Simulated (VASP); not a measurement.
Output of a VASP run:

**OUTCAR**
```
 ion  position               nearest neighbor table
   1  0.250  0.250  0.250-   3 3.15   3 3.15   3 3.15   3 3.15
   2  0.750  0.750  0.750-   3 3.15   3 3.15   3 3.15   3 3.15
   3  0.000  0.000  0.000-   2 3.15   2 3.15   2 3.15   1 3.15   2 3.15   1 3.15   1 3.15   1 3.15
  LATTYP: Found a face centered cubic cell.
 ALAT       =     7.2659600000
 Subroutine PRICEL returns:
 Original cell was already a primitive cell.
 Subroutine GETGRP returns: Found 48 space group operations
The static configuration has the point symmetry O_h .
The dynamic configuration has the point symmetry O_h .
 Subroutine INISYM returns: Found 48 space group operations
 Subroutine IBZKPT returns following result:
 Found     10 irreducible k-points:

 Following reciprocal coordinates:
            Coordinates               Weight
  0.000000  0.000000  0.000000      1.000000
  0.200000  0.000000  0.000000      8.000000
  0.400000  0.000000  0.000000      8.000000
  0.200000  0.200000  0.000000      6.000000
  0.400000  0.200000  0.000000     24.000000
 -0.400000  0.200000  0.000000     24.000000
 -0.200000  0.200000  0.000000     12.000000
  0.400000  0.400000  0.000000      6.000000
 -0.400000  0.400000  0.000000     12.000000
 -0.400000  0.400000  0.200000     24.000000
   k-points           NKPTS =     10   k-points in BZ     NKDIM =     10   number of bands    NBANDS=     14
   number of dos      NEDOS =    301   number of ions     NIONS =      3
   total plane-waves  NPLWV =  46656
   dimension x,y,z NGX =    36 NGY =   36 NGZ =   36
   dimension x,y,z NGXF=    72 NGYF=   72 NGZF=   72
   ions per type =               2   1
   PREC   = accura    normal or accurate (medium, high low for compatibility)
   ISTART =      0    job   : 0-new  1-cont  2-samecut
   ICHARG =      2    charge: 1-file 2-atom 10-const
   ISPIN  =      1    spin polarized calculation?
   LNONCOLLINEAR =      F non collinear calculations
   LSORBIT =      F    spin-orbit coupling
   INIWAV =      1    electr: 0-lowe 1-rand  2-diag
   ENCUT  =  400.0 eV  29.40 Ry    5.42 a.u.   8.38  8.38  8.38*2*pi/ulx,y,z
   NELM   =    100;   NELMIN=  2; NELMDL= -5     # of ELM steps
   EDIFF  = 0.1E-05   stopping-criterion for ELM
   LREAL  =      F    real-space projection
   NLSPLINE    = F    spline interpolate recip. space projectors
   LMAXMIX     =    4 max onsite mixed and CHGCAR
   VOSKOWN=      0    Vosko Wilk Nusair interpolation
   EDIFFG = -.2E-01   stopping-criterion for IOM
   NSW    =     60    number of steps for IOM
   NBLOCK =      1;   KBLOCK =     60    inner block; outer block
   IBRION =      2    ionic relax: 0-MD 1-quasi-New 2-CG
   NFREE  =      1    steps in history (QN), initial steepest desc. (CG)
   ISIF   =      3    stress and relaxation
   ISYM   =      2    0-nonsym 1-usesym 2-fastsym
   TEIN   =    0.0    initial temperature
   TEBEG  =    0.0;   TEEND  =   0.0 temperature during run
   SMASS  =  -3.00    Nose mass-parameter (am)
   PSTRESS=    0.0 pullay stress
   NELECT =      20.0000    total number of electrons
   EFERMI =   0.00;   METHOD = LEGACY
   ISMEAR =     0;   SIGMA  =   0.05  broadening in eV -4-tet -1-fermi 0-gaus
   IALGO  =     38    algorithm
   LDIAG  =      T    sub-space diagonalisation (order eigenvalues)
   IMIX   =      4    mixing-type and parameters
     AMIX     =   0.40;   BMIX     =  1.00
     AMIX_MAG =   1.60;   BMIX_MAG =  1.00
     AMIN     =   0.10
   GGA     = PS    functional components
   VOSKOWN =     0    Vosko Wilk Nusair interpolation
   LHFCALC =     F    Hartree Fock is set to
   LHFONE  =     F    Hartree Fock one center treatment
   AEXX    =    0.0000 exact exchange contribution
   IVDW    =     0    specifies the selected vdW correction
   LEPSILON=     F    determine dielectric tensor
   LRPA    =     F    only Hartree local field effects (RPA)
  energy-cutoff  :      400.00
  volume of cell :       95.90
      direct lattice vectors                 reciprocal lattice vectors
     0.000000000  3.632980000  3.632980000    -0.137628063  0.137628063  0.137628063
     3.632980000  0.000000000  3.632980000     0.137628063 -0.137628063  0.137628063
...
```

OSZICAR:
```
       N       E                     dE             d eps       ncg     rms          rms(c)
DAV:   1     0.122244790885E+03    0.12224E+03   -0.88102E+03   280   0.109E+03
DAV:   2    -0.251214080210E+01   -0.12476E+03   -0.12341E+03   316   0.304E+02
DAV:   3    -0.926402604842E+01   -0.67519E+01   -0.67410E+01   358   0.835E+01
DAV:   4    -0.936729819631E+01   -0.10327E+00   -0.10325E+00   334   0.110E+01
DAV:   5    -0.937073570294E+01   -0.34375E-02   -0.34375E-02   368   0.191E+00    0.242E+00
DAV:   6    -0.906612753623E+01    0.30461E+00   -0.46907E-01   302   0.404E+00    0.150E+00
DAV:   7    -0.901522880208E+01    0.50899E-01   -0.24492E-01   328   0.242E+00    0.903E-01
DAV:   8    -0.902007552031E+01   -0.48467E-02   -0.13076E-02   280   0.114E+00    0.195E-01
DAV:   9    -0.901985048071E+01    0.22504E-03   -0.67022E-04   358   0.300E-01    0.834E-02
DAV:  10    -0.902013812526E+01   -0.28764E-03   -0.52474E-04   292   0.188E-01    0.285E-02
DAV:  11    -0.902014521387E+01   -0.70886E-05   -0.61819E-05   304   0.833E-02    0.793E-03
DAV:  12    -0.902014887777E+01   -0.36639E-05   -0.85987E-06   292   0.171E-02    0.406E-03
DAV:  13    -0.902014880437E+01    0.73395E-07   -0.46131E-07   260   0.411E-03
   1 F= -.90201488E+01 E0= -.90201488E+01  d E =-.902015E+01
       N       E                     dE             d eps       ncg     rms          rms(c)
DAV:   1    -0.902692629125E+01   -0.67774E-02   -0.15967E-01   352   0.682E+00    0.493E-01
DAV:   2    -0.902241245219E+01    0.45138E-02   -0.58938E-03   334   0.112E+00    0.248E-01
DAV:   3    -0.902106790246E+01    0.13445E-02   -0.29564E-03   334   0.722E-01    0.584E-02
DAV:   4    -0.902100889291E+01    0.59010E-04   -0.69305E-05   286   0.113E-01    0.442E-02
DAV:   5    -0.902098437485E+01    0.24518E-04   -0.10491E-05   314   0.392E-02    0.611E-03
DAV:   6    -0.902098372258E+01    0.65227E-06   -0.10757E-06   188   0.156E-02
   2 F= -.90209837E+01 E0= -.90209837E+01  d E =-.834918E-03
```

OUTCAR:
```
------------------------ aborting loop because EDIFF is reached ----------------------------------------
  FORCE on cell =-STRESS in cart. coord.  units (eV):
  Direction    XX          YY          ZZ          XY          YZ          ZX
  --------------------------------------------------------------------------------------
  Total       -0.0520521     -0.0520521     -0.0520521      0.0000000      0.0000000      0.0000000
  in kB       -0.8762959     -0.8762959     -0.8762959      0.0000000      0.0000000      0.0000000
  external PRESSURE =      -0.8762959 kB  Pullay stress =       0.0000000 kB
  volume of cell :       95.17
      direct lattice vectors                 reciprocal lattice vectors
    -0.000000000  3.623731891  3.623731891    -0.137979303  0.137979303  0.137979303
     3.623731891  0.000000000  3.623731891     0.137979303 -0.137979303  0.137979303
     3.623731891  3.623731891 -0.000000000     0.137979303  0.137979303 -0.137979303
 POSITION                                       TOTAL-FORCE (eV/Angst)
 -----------------------------------------------------------------------------------
      1.81187      1.81187      1.81187        -0.000000     -0.000000     -0.000000
      5.43560      5.43560      5.43560         0.000000      0.000000      0.000000
      7.24746      3.62373      3.62373        -0.000000      0.000000     -0.000000
 -----------------------------------------------------------------------------------
    total drift:                                0.000000      0.000000      0.000000
  FREE ENERGIE OF THE ION-ELECTRON SYSTEM (eV)
  ---------------------------------------------------
  free  energy   TOTEN  =        -9.0209837226 eV

  energy  without entropy=       -9.0209837226  energy(sigma->0) =       -9.02098372

 reached required accuracy - stopping structural energy minimisation
```
(Selected blocks of OUTCAR.)

**POSCAR**
```
Na2Te
1
    0.0000000000     3.6329800000     3.6329800000
    3.6329800000     0.0000000000     3.6329800000
    3.6329800000     3.6329800000     0.0000000000
Na Te
2 1
Direct
  0.2500000000   0.2500000000   0.2500000000
  0.7500000000   0.7500000000   0.7500000000
  0.0000000000   0.0000000000   0.0000000000
```

**Question.** Write an INCAR and KPOINTS that could have produced this output.

**Answer.** One answer among several that fit: the input of the run itself, PBEsol GGA, plane waves, VASP's PBE PAW potentials (set 64).

File KPOINTS:
```
Regular mesh
0
Gamma
5 5 5
```

INCAR:
```
! general
SYSTEM  = Na2Te
PREC    = Accurate
ENCUT   = 400
LREAL   = .FALSE.
LASPH   = .TRUE.

! electronic loop
EDIFF   = 1E-6
NELM    = 100
ALGO    = Normal
LMAXMIX = 4

! smearing
ISMEAR  = 0
SIGMA   = 0.05

! functional
GGA     = PS

! ions
IBRION  = 2
NSW     = 60
ISIF    = 3
EDIFFG  = -0.02

! output
LWAVE   = .FALSE.
LCHARG  = .FALSE.
```

POTCAR, in this order: Na_pv Te (PBE.64 set). Program: vasp_std.

The structure comes from a computed database's Na2Te entry (Fm-3m); how it stands against other phases isn't given here. This run relaxes it. Symmetry was kept, so distortions that lower it aren't found. The start is the result of an earlier pass.
